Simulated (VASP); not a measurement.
All values below come from PBEsol GGA, VASP's PBE PAW potentials (set 64) (plane waves; VASP).

Gaps are without spin-orbit coupling.

Task: Order these relaxed crystals by band gap, smallest first: AgBr, Fm-3m (225); Mg3Sb2, P-3m1 (164); AlN, F-43m (216); CaS, Fm-3m (225).

Result: Mg3Sb2, P-3m1 (164) (0.17 eV), AgBr, Fm-3m (225) (0.50 eV), CaS, Fm-3m (225) (2.16 eV), AlN, F-43m (216) (3.18 eV)
